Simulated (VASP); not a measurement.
# ZnCl₂ (space group P4_2/nmc): computed properties

Calculation: PBEsol GGA, VASP's PBE PAW potentials (set 64) (plane waves; VASP).

```
Item                                                                                         Value
-----------------------------------------------  -------------------------------------------------
space group                                                                         P4_2/nmc (137)
cell                                             a = b = 3.650 Å, c = 10.946 Å, α = β = γ = 90.00°
volume per atom                                                                     24.30 Å^3/atom
band gap (over mesh and band path)                                                         3.80 eV
smallest direct gap (over mesh and band path)                                              3.80 eV
band-edge character without spin-orbit coupling                                     direct, Γ to Γ
band gap with spin-orbit coupling                                                          3.77 eV
density                                                                                 3.10 g/cm³
mean ε∞ (DFPT)                                                                                3.14
mean ε∞ (independent particles)                                                               3.51
```

```cif
data_Cl4Zn2
_chemical_formula_sum 'Zn2 Cl4'
_space_group_name_H-M_alt 'P42/nmc :1'
_space_group_IT_number 137
_space_group_name_Hall 'P 4n 2n -1n'
_cell_length_a 3.64990
_cell_length_b 3.64990
_cell_length_c 10.94569
_cell_angle_alpha 90.000
_cell_angle_beta 90.000
_cell_angle_gamma 90.000
loop_
_space_group_symop_operation_xyz
  'x, y, z'
  '-y+1/2, x+1/2, z+1/2'
  '-x, -y, z'
  'y+1/2, -x+1/2, z+1/2'
  'x+1/2, -y+1/2, -z+1/2'
  '-y, -x, -z'
  '-x+1/2, y+1/2, -z+1/2'
  'y, x, -z'
  '-x+1/2, -y+1/2, -z+1/2'
  'y, -x, -z'
  'x+1/2, y+1/2, -z+1/2'
  '-y, x, -z'
  '-x, y, z'
  'y+1/2, x+1/2, z+1/2'
  'x, -y, z'
  '-y+1/2, -x+1/2, z+1/2'
loop_
_atom_site_label
_atom_site_type_symbol
_atom_site_symmetry_multiplicity
_atom_site_Wyckoff_symbol
_atom_site_fract_x
_atom_site_fract_y
_atom_site_fract_z
_atom_site_occupancy
Zn1 Zn 2 a 0.00000 0.00000 0.00000 1
Cl1 Cl 4 d 0.50000 0.00000 0.12345 1
```

Without a dispersion term in the relaxation, distances and binding between the weakly bound layers, chains or molecules are unreliable, and so is what depends on them.

The structure comes from a computed database's ZnCl2 entry (P4_2/nmc); how it stands against other phases isn't given here. It was relaxed first. Symmetry was kept, so distortions that lower it aren't found.
